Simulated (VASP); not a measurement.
# A VASP study of MnS (Browneite) (r2SCAN): structure first, properties next, part 5 of 6

Aim: relax MnS (Browneite), then compute properties on the relaxed cell. The start is a cell from a database of measured crystal structures.

VASP 6.6.1, plane waves and PAW; the level of theory is named at each step.

Still holding for the runs below: The magnetic order is the lowest of the few collinear ones that converged above; longer or canted patterns were not tried. The cell is doubled for it, so bands and modes from the zone boundary of the chemical cell fold onto Γ and the labels are those of the larger cell.

So far. Step 9 (Band structure (r2SCAN)): The path finds the gap of the mesh within 0.02 eV, so the mesh comes close to both band edges. Step 10 (Total and projected DOS (r2SCAN)): The gap on this mesh is 2.13 eV. In the top eV of the valence band the largest shares in the PAW spheres are Mn d 49 % and S p 23 %; in the lowest eV of the conduction band, Mn d 72 %. The rest lies in smaller channels or between the spheres. The relaxed cell has a = 3.940, c = 5.460 Å (conventional setting).

## (11) Optical spectrum (r2SCAN)

Level of this step: r2SCAN, spin-polarised from an antiferromagnetic start; plane waves and PAW (Mn_pv, S) (VASP).

LOPTICS sums transitions from filled to empty bands. NBANDS is raised for it.

File INCAR:

```
SYSTEM = MnS
PREC = Accurate
ENCUT = 400
EDIFF = 1E-06
NELM = 100
ISMEAR = 0
SIGMA = 0.05
LREAL = .FALSE.
ALGO = Normal
METAGGA = R2SCAN
LASPH = .TRUE.
NBANDS = 51
ISPIN = 2
MAGMOM = 4.277 -4.277 0 0
LMAXMIX = 4
LORBIT = 11
LWAVE = .FALSE.
LCHARG = .FALSE.
KPAR = 4
LOPTICS = .TRUE.
NEDOS = 1500
CSHIFT = 0.1
```

File POSCAR:

```
MnS
1.0
    0.0000000000      5.5713088019      5.4600291949
    2.7856544009      2.7856544009      5.4600291949
    2.7856544009      2.7856544009      0.0000000000
Mn S
2 2
Direct
    0.0000000000      0.0000000000      0.0000000000
    0.5000000000      0.0000000000      0.0000000000
    0.0000000000      0.2500000000      0.2500000000
    0.5000000000      0.2500000000      0.2500000000
```

File KPOINTS:

```
Automatic mesh
0
Gamma
8 8 8
0 0 0
```

Potentials, in the order of the species: Mn_pv and S (PBE family, release 64).

On the command line:

```bash
$ mpirun -np 4 vasp_std
```

The program printed:

```text
[... set-up lines as in an earlier step ...]
 entering main loop
       N       E                     dE             d eps       ncg     rms          rms(c)
DAV:   1     0.328274809181E+03    0.32827E+03   -0.15971E+04 15844   0.653E+02
DAV:   2    -0.303487788916E+02   -0.35862E+03   -0.33263E+03 15783   0.230E+02
DAV:   3    -0.588711341410E+02   -0.28522E+02   -0.27771E+02 17732   0.742E+01
DAV:   4    -0.593337798513E+02   -0.46265E+00   -0.46170E+00 17537   0.951E+00
DAV:   5    -0.593397453537E+02   -0.59655E-02   -0.59647E-02 18087   0.109E+00    0.155E+01
DAV:   6    -0.499658582702E+02    0.93739E+01   -0.12747E+01 16872   0.296E+01    0.193E+01
DAV:   7    -0.501854653748E+02   -0.21961E+00   -0.15476E+00 17244   0.803E+00    0.109E+01
DAV:   8    -0.501413365753E+02    0.44129E-01   -0.16645E-01 17940   0.333E+00    0.658E+00
DAV:   9    -0.501503772594E+02   -0.90407E-02   -0.11165E-01 17126   0.199E+00    0.135E+00
DAV:  10    -0.501457735344E+02    0.46037E-02   -0.30875E-02 17002   0.136E+00    0.438E-01
DAV:  11    -0.501466621875E+02   -0.88865E-03   -0.18035E-03 17550   0.232E-01    0.164E-01
DAV:  12    -0.501471655937E+02   -0.50341E-03   -0.28893E-04 17542   0.919E-02    0.136E-01
DAV:  13    -0.501471125802E+02    0.53014E-04   -0.38024E-05 17802   0.292E-02    0.643E-02
DAV:  14    -0.501472730190E+02   -0.16044E-03   -0.24074E-05 16453   0.270E-02    0.262E-02
DAV:  15    -0.501472788930E+02   -0.58740E-05   -0.46099E-06 17583   0.130E-02    0.611E-03
DAV:  16    -0.501472711696E+02    0.77234E-05   -0.75998E-07 14716   0.384E-03    0.435E-03
DAV:  17    -0.501472701758E+02    0.99385E-06   -0.61215E-08  9286   0.118E-03
   1 F= -.50147270E+02 E0= -.50147270E+02  d E =-.143744E-13  mag=    -0.0000
 optical routines
 imaginary and real dielectric function
 direction            1
 direction            2
 direction            3
```

The job ended after 12 min (4 MPI ranks of Intel Xeon Platinum 8488C (Sapphire Rapids), shared host; peak memory 3 GiB).

From OUTCAR (step 11):

```text
   k-points           NKPTS =     75   k-points in BZ     NKDIM =     75   number of bands    NBANDS=     51

   NELECT =      38.0000    total number of electrons

 E-fermi :   3.8799

 spin component 1
 k-point     1 :       0.0000    0.0000    0.0000
  band No.  band energies     occupation
    ...
     15       1.2172      1.00000
     16       1.5049      1.00000
     17       2.9658      1.00000
     18       3.5419      1.00000
     19       3.5420      1.00000
     20       6.1603      0.00000
     21       6.6255      0.00000
     22       6.7562      0.00000
     23       6.8283      0.00000
     24       7.9746      0.00000
    ...

 k-point     2 :       0.1250    0.0000    0.0000
  band No.  band energies     occupation
    ...
     15       1.3982      1.00000
     16       1.5034      1.00000
     17       2.8617      1.00000
     18       3.2932      1.00000
     19       3.5066      1.00000
     20       6.2829      0.00000
     21       6.6380      0.00000
     22       6.7386      0.00000
     23       7.1639      0.00000
     24       7.9142      0.00000
    ...

  Total       -0.0119838     -0.0119838     -0.0260972      0.0000000      0.0000000      0.0000000
  in kB       -0.2265824     -0.2265824     -0.4934289      0.0000000      0.0000000      0.0000000
  external PRESSURE =      -0.3155312 kB  Pullay stress =       0.0000000 kB

 POSITION                                       TOTAL-FORCE (eV/Angst)
 -----------------------------------------------------------------------------------
      0.00000      0.00000      0.00000         0.000000     -0.000000      0.000000
      0.00000      2.78565      2.73001         0.000000      0.000000      0.000000
      1.39283      1.39283      1.36501         0.000000     -0.000000     -0.000000
      1.39283      4.17848      4.09502        -0.000000      0.000000     -0.000000
 -----------------------------------------------------------------------------------
    total drift:                                0.000456     -0.000359      0.000277

  FREE ENERGIE OF THE ION-ELECTRON SYSTEM (eV)
  ---------------------------------------------------
  free  energy   TOTEN  =       -50.1472701758 eV

  energy  without entropy=      -50.1472701758  energy(sigma->0) =      -50.14727018

 plasma frequency squared (from intraband transitions) (eV^2)
  --------------------------------------------------------------------------------------
       0.000      -0.000       0.000
      -0.000       0.000       0.000
       0.000       0.000       0.000

[... 8 parts as in an earlier step ...]

[... 9 further parts left out ...]
```

These are independent-particle spectra without excitons or local fields, and fine structure depends on the mesh and on CSHIFT.

Numbers from this step:

```
SCF cycles             : 17
bands                  : 51
Fermi energy           : 3.880 eV
pressure               : -0.03155 GPa
valence top at k       : 0.5, 0.5, 0
conduction bottom at k : 0, 0.5, 0.5
gap on the k-mesh      : 2.119 eV
```

The imaginary dielectric function by photon energy; read off at these points:

```tsv
photon energy (eV)	xx	zz
0.00	0	0
0.50	0.0231	0.0262
1.00	0.0520	0.0587
1.50	0.0974	0.109
2.00	0.195	0.213
2.50	0.640	0.578
3.00	4.86	5.19
3.18	7.65	8.20
3.50	6.64	8.44
3.93	5.60	10.4
4.00	5.23	10.4
4.50	4.94	5.54
5.00	4.03	2.60
5.50	4.05	3.06
6.00	4.88	3.41
6.50	5.10	3.74
6.80	5.68	4.73
7.00	5.26	4.89
7.50	4.89	4.70
7.87	5.30	4.68
8.00	5.02	4.88
8.50	5.03	5.67
9.00	5.68	5.65
9.36	5.91	5.39
9.50	5.34	4.92
10.00	4.05	3.38
10.50	3.51	3.24
11.00	2.93	3.65
11.50	2.51	2.36
12.00	2.14	2.24
12.50	2.08	1.93
13.00	1.58	1.59
13.50	1.19	1.37
14.00	1.09	1.13
14.50	0.953	0.944
15.00	0.875	0.799
15.50	0.822	0.866
16.00	0.798	0.816
16.50	0.857	0.895
17.00	0.707	0.748
17.50	0.606	0.692
18.00	0.649	0.564
18.50	0.551	0.515
19.00	0.529	0.496
19.50	0.430	0.484
20.00	0.387	0.426
20.50	0.343	0.343
21.00	0.306	0.335
21.50	0.277	0.265
22.00	0.258	0.276
22.50	0.226	0.228
23.00	0.204	0.199
23.50	0.204	0.201
24.00	0.200	0.220
24.50	0.179	0.190
```

Real dielectric function against photon energy:

```tsv
photon energy (eV)	xx	zz
0.0	6.14	6.44
0.5	6.20	6.50
1.0	6.38	6.71
1.5	6.74	7.12
2.0	7.43	7.88
2.5	9.04	9.56
3.0	11.0	12.7
3.5	5.62	8.04
4.0	3.88	3.15
4.5	3.40	-0.172
5.0	3.82	1.36
5.5	5.04	3.09
6.0	4.16	3.36
6.5	3.19	3.39
7.0	1.88	2.75
7.5	2.71	2.23
8.0	1.30	2.30
8.5	1.74	1.89
9.0	0.969	0.549
9.5	-1.18	-0.951
10.0	-1.18	-0.880
10.5	-1.23	-0.0564
11.0	-1.03	-1.30
11.5	-0.912	-1.33
12.0	-1.11	-0.984
12.5	-1.15	-1.03
13.0	-1.08	-1.01
13.5	-0.934	-0.795
14.0	-0.650	-0.712
14.5	-0.499	-0.533
15.0	-0.345	-0.202
15.5	-0.282	-0.251
16.0	-0.213	-0.138
16.5	-0.172	-0.154
17.0	-0.134	-0.124
17.5	-0.0588	-0.115
18.0	-0.0757	-0.157
18.5	0.00274	0.0496
19.0	-0.0419	0.0107
19.5	0.0417	0.121
20.0	0.0624	0.0542
20.5	0.0997	0.105
21.0	0.160	0.122
21.5	0.191	0.205
22.0	0.254	0.244
22.5	0.265	0.259
23.0	0.325	0.333
23.5	0.354	0.358
24.0	0.371	0.379
24.5	0.384	0.378
```

## (12) Independent-particle dielectric function (r2SCAN)

LOPTICS sums transitions from filled to empty bands. The mesh is finer than in the run before.

INCAR is that of step 11.

POSCAR is that of step 11.

File KPOINTS:

```
Automatic mesh
0
Gamma
9 9 9
0 0 0
```

On the command line:

```bash
$ mpirun -np 4 vasp_std
```

The program printed:

```text
[... set-up lines as in an earlier step ...]
 entering main loop
       N       E                     dE             d eps       ncg     rms          rms(c)
DAV:   1     0.330763027270E+03    0.33076E+03   -0.15996E+04 15860   0.653E+02
DAV:   2    -0.299233915354E+02   -0.36069E+03   -0.33419E+03 15732   0.230E+02
DAV:   3    -0.588650803758E+02   -0.28942E+02   -0.28192E+02 17691   0.747E+01
DAV:   4    -0.593337529712E+02   -0.46867E+00   -0.46773E+00 17484   0.959E+00
DAV:   5    -0.593397987905E+02   -0.60458E-02   -0.60450E-02 18140   0.109E+00    0.155E+01
DAV:   6    -0.499659235607E+02    0.93739E+01   -0.12741E+01 16737   0.296E+01    0.193E+01
DAV:   7    -0.501855673091E+02   -0.21964E+00   -0.15453E+00 17282   0.804E+00    0.109E+01
DAV:   8    -0.501413861095E+02    0.44181E-01   -0.16623E-01 17963   0.333E+00    0.658E+00
DAV:   9    -0.501504225536E+02   -0.90364E-02   -0.11157E-01 17040   0.199E+00    0.135E+00
DAV:  10    -0.501457979389E+02    0.46246E-02   -0.30926E-02 16865   0.136E+00    0.437E-01
DAV:  11    -0.501466909579E+02   -0.89302E-03   -0.18090E-03 17584   0.233E-01    0.163E-01
DAV:  12    -0.501471911622E+02   -0.50020E-03   -0.28983E-04 17433   0.920E-02    0.136E-01
DAV:  13    -0.501471392810E+02    0.51881E-04   -0.37838E-05 17932   0.291E-02    0.643E-02
DAV:  14    -0.501472989124E+02   -0.15963E-03   -0.24092E-05 16268   0.271E-02    0.262E-02
DAV:  15    -0.501473049410E+02   -0.60287E-05   -0.45922E-06 17670   0.130E-02    0.611E-03
DAV:  16    -0.501472972299E+02    0.77112E-05   -0.75212E-07 14641   0.383E-03    0.431E-03
DAV:  17    -0.501472962148E+02    0.10150E-05   -0.62109E-08  9111   0.119E-03    0.234E-03
DAV:  18    -0.501472948995E+02    0.13153E-05   -0.28921E-08  8991   0.804E-04    0.334E-04
DAV:  19    -0.501472952653E+02   -0.36580E-06   -0.28241E-09  8943   0.267E-04
   1 F= -.50147295E+02 E0= -.50147295E+02  d E =-.908799E-13  mag=     0.0000
 optical routines
 imaginary and real dielectric function
 direction            1
 direction            2
 direction            3
```

Run time: 13 min. Hardware: 4 MPI ranks; peak memory 3 GiB; 53 min of CPU time.

OUTCAR, selected parts (step 12):

```text
   NELECT =      38.0000    total number of electrons

 E-fermi :   3.8685

 k-point     3 :       0.2222    0.0000    0.0000
  band No.  band energies     occupation
    ...
     15       1.4592      1.00000
     16       1.6192      1.00000
     17       2.6254      1.00000
     18       3.0534      1.00000
     19       3.4345      1.00000
     20       6.3783      0.00000
     21       6.6301      0.00000
     22       6.6811      0.00000
     23       7.4985      0.00000
     24       7.8361      0.00000
    ...

  Total       -0.0099559     -0.0099559     -0.0242194      0.0000000     -0.0000000     -0.0000000
  in kB       -0.1882405     -0.1882405     -0.4579260      0.0000000     -0.0000000     -0.0000000
  external PRESSURE =      -0.2781357 kB  Pullay stress =       0.0000000 kB

 POSITION                                       TOTAL-FORCE (eV/Angst)
 -----------------------------------------------------------------------------------
      0.00000      0.00000      0.00000         0.000000     -0.000000     -0.000000
      0.00000      2.78565      2.73001         0.000000      0.000000     -0.000000
      1.39283      1.39283      1.36501         0.000000     -0.000000      0.000000
      1.39283      4.17848      4.09502        -0.000000     -0.000000      0.000000
 -----------------------------------------------------------------------------------
    total drift:                                0.000456     -0.000359      0.000277

  FREE ENERGIE OF THE ION-ELECTRON SYSTEM (eV)
  ---------------------------------------------------
  free  energy   TOTEN  =       -50.1472952653 eV

  energy  without entropy=      -50.1472952653  energy(sigma->0) =      -50.14729527

 plasma frequency squared (from intraband transitions) (eV^2)
  --------------------------------------------------------------------------------------
       0.000      -0.000      -0.000
      -0.000       0.000       0.000
      -0.000       0.000       0.000

 magnetization (x)
# of ion       s       p       d       tot
------------------------------------------
    1        0.028   0.047   4.202   4.277
    2       -0.028  -0.047  -4.202  -4.277
    3        0.000   0.000   0.000   0.000
    4        0.000   0.000   0.000   0.000
--------------------------------------------------
tot          0.000   0.000  -0.000  -0.000

[... 14 parts as in an earlier step ...]

[... 4 further parts left out ...]
```

Numbers from this step:

```yaml
scf_cycles: 19
fermi_energy: 3.869 eV
pressure: -0.02781 GPa
valence_top_at_k: 0.4444, 0.4444, 0
conduction_bottom_at_k: 0, 0.4444, 0.4444
gap_on_the_k_mesh: 2.130 eV
```

The imaginary dielectric function has structure finer than the step of the table below, so its rows give means over 1 eV, whole bins alone (the curve runs from 0 to 25.0 eV). Peaks (eV: height): xx 3.4: 7.26, 6.9: 5.85, 9.1: 6.40; zz 3.9: 10.7, 8.8: 5.81, 10.7: 4.17.

Table of imaginary dielectric function by photon energy; means over each step:

```tsv
photon energy (eV)	xx	zz
1	0.0546	0.0617
2	0.239	0.251
3	4.59	4.92
4	5.50	8.84
5	4.01	3.38
6	5.00	3.43
7	5.01	4.54
8	5.00	4.83
9	5.55	5.52
10	4.07	3.57
11	3.01	3.46
12	2.32	2.26
13	1.62	1.59
14	1.10	1.15
15	0.885	0.846
16	0.833	0.852
17	0.723	0.777
18	0.622	0.593
19	0.498	0.481
20	0.402	0.472
21	0.315	0.312
22	0.244	0.248
23	0.211	0.222
24	0.197	0.205
```

Table of real dielectric function by photon energy:

```tsv
photon energy (eV)	xx	zz
0	6.14	6.44
1	6.38	6.71
2	7.42	7.88
3	11.0	12.7
4	4.02	2.97
5	3.99	1.34
6	4.18	3.56
7	1.78	2.94
8	1.62	2.36
9	1.30	0.606
10	-1.26	-1.20
11	-1.15	-1.05
12	-0.968	-0.877
13	-1.06	-0.885
14	-0.649	-0.732
15	-0.396	-0.314
16	-0.200	-0.118
17	-0.158	-0.123
18	-0.0824	-0.105
19	-0.0363	0.0134
20	0.0327	0.0508
21	0.155	0.143
22	0.252	0.234
23	0.326	0.328
24	0.372	0.372
```

## (13) Bands along the symmetry lines (r2SCAN), changed input

Levels along the symmetry lines show where the bands peak and cross; KPOINTS_OPT computes them in the converged potential. Some settings are moved from the usual, to see what they do.

Edit INCAR of step 12 so:

```diff
@@ -11,3 +11,3 @@
 LASPH = .TRUE.
-NBANDS = 51
+NBANDS = 35
 ISPIN = 2
@@ -19,4 +19 @@
 KPAR = 4
-LOPTICS = .TRUE.
-NEDOS = 1500
-CSHIFT = 0.1
```

POSCAR is that of step 12.

File KPOINTS:

```
Automatic mesh
0
Gamma
4 4 4
0 0 0
```

File KPOINTS_OPT:

```
Line mode
16
Line-mode
Reciprocal
  0.00000000   0.00000000   0.00000000 GAMMA
 -0.50000000   0.00000000   0.00000000 X

 -0.50000000   0.00000000   0.00000000 X
  0.00000000   0.50000000   0.50000000 M

  0.00000000   0.50000000   0.50000000 M
  0.00000000   0.00000000   0.00000000 GAMMA

  0.00000000   0.00000000   0.00000000 GAMMA
 -0.50000000  -0.50000000   0.00000000 Z

 -0.50000000  -0.50000000   0.00000000 Z
 -1.00000000  -0.50000000   0.00000000 R

 -1.00000000  -0.50000000   0.00000000 R
 -0.50000000   0.00000000   0.50000000 A

 -0.50000000   0.00000000   0.50000000 A
 -0.50000000  -0.50000000   0.00000000 Z

 -0.50000000   0.00000000   0.00000000 X
 -1.00000000  -0.50000000   0.00000000 R

  0.00000000   0.50000000   0.50000000 M
 -0.50000000   0.00000000   0.50000000 A
```

On the command line:

```bash
$ mpirun -np 4 vasp_std
```

The program printed:

```text
[... set-up lines as in an earlier step ...]
 entering main loop
       N       E                     dE             d eps       ncg     rms          rms(c)
DAV:   1     0.312765315154E+03    0.31277E+03   -0.17964E+04  2768   0.957E+02
DAV:   2    -0.351416014944E+02   -0.34791E+03   -0.33039E+03  2654   0.307E+02
DAV:   3    -0.588705174370E+02   -0.23729E+02   -0.23386E+02  2979   0.906E+01
DAV:   4    -0.593205157013E+02   -0.45000E+00   -0.44907E+00  2821   0.127E+01
DAV:   5    -0.593290260117E+02   -0.85103E-02   -0.85094E-02  2935   0.187E+00    0.155E+01
DAV:   6    -0.498909351758E+02    0.94381E+01   -0.19266E+01  2667   0.430E+01    0.194E+01
DAV:   7    -0.501717915322E+02   -0.28086E+00   -0.24068E+00  2686   0.123E+01    0.111E+01
DAV:   8    -0.501311861343E+02    0.40605E-01   -0.22674E-01  2886   0.505E+00    0.672E+00
DAV:   9    -0.501413606568E+02   -0.10175E-01   -0.15797E-01  2779   0.306E+00    0.137E+00
DAV:  10    -0.501366902406E+02    0.46704E-02   -0.42442E-02  2814   0.209E+00    0.349E-01
DAV:  11    -0.501377656618E+02   -0.10754E-02   -0.21919E-03  2800   0.313E-01    0.161E-01
DAV:  12    -0.501382306626E+02   -0.46500E-03   -0.43050E-04  2994   0.154E-01    0.127E-01
DAV:  13    -0.501382317637E+02   -0.11011E-05   -0.85875E-05  2863   0.586E-02    0.687E-02
DAV:  14    -0.501383603245E+02   -0.12856E-03   -0.25559E-05  2723   0.388E-02    0.240E-02
DAV:  15    -0.501383658467E+02   -0.55223E-05   -0.64122E-06  2807   0.199E-02    0.748E-03
DAV:  16    -0.501383598501E+02    0.59966E-05   -0.93082E-07  1821   0.735E-03    0.340E-03
DAV:  17    -0.501383577205E+02    0.21296E-05   -0.10240E-07  1548   0.215E-03    0.151E-03
DAV:  18    -0.501383567309E+02    0.98958E-06   -0.29531E-08  1533   0.127E-03
   1 F= -.50138357E+02 E0= -.50138357E+02  d E =-.450290E-13  mag=    -0.0000
 Start KPOINTS_OPT (optional k-point list driver)
k-point batch [1-18\144]
       N       E                     dE             ncg
DAV:   1    -0.344809545641E+04   -0.11581E+05     2760
DAV:   2    -0.963530468766E+04   -0.61872E+04     2642
DAV:   3    -0.100386655103E+05   -0.40336E+03     2966
DAV:   4    -0.100460603788E+05   -0.73949E+01     2938
DAV:   5    -0.100462195365E+05   -0.15916E+00     2948
DAV:   6    -0.100462257908E+05   -0.62542E-02     2964
DAV:   7    -0.100462261154E+05   -0.32460E-03     3383
DAV:   8    -0.100462261291E+05   -0.13767E-04     2415
DAV:   9    -0.100462261298E+05   -0.66324E-06     1851
[...]
k-point batch [127-144\144]
       N       E                     dE             ncg
DAV:   1    -0.373756806591E+04   -0.24707E+05     2808
DAV:   2    -0.973553232195E+04   -0.59980E+04     2712
DAV:   3    -0.101134197758E+05   -0.37789E+03     3032
DAV:   4    -0.101200231558E+05   -0.66034E+01     2893
DAV:   5    -0.101201674145E+05   -0.14426E+00     3104
DAV:   6    -0.101201729398E+05   -0.55253E-02     2949
DAV:   7    -0.101201732220E+05   -0.28217E-03     3328
DAV:   8    -0.101201732364E+05   -0.14492E-04     2477
DAV:   9    -0.101201732372E+05   -0.75662E-06     1888
```

The job ended after 8.3 min (4 MPI ranks; peak memory 1.4 GiB).

(Part 5 of 6 ends here.)

[Lines on the potential files, build, host, timing and source positions are cut from VASP's logs without a mark.]

[Logs are printed without paths, hosts, clocks, repeated set-up lines and the standing remarks that a program may print on its own settings, such as how far it seeks lower states.]

[Hosts, paths, dates, database ids (printed as entryN), source tags and the programs' standing remarks are cut or masked in the printed files.]

[A measured line is paired with the nearest computed mode of its activity, which favours agreement.]

[In band tables of VASP the shares of atoms and orbitals are scaled to a sum of 1 inside the atoms' spheres.]
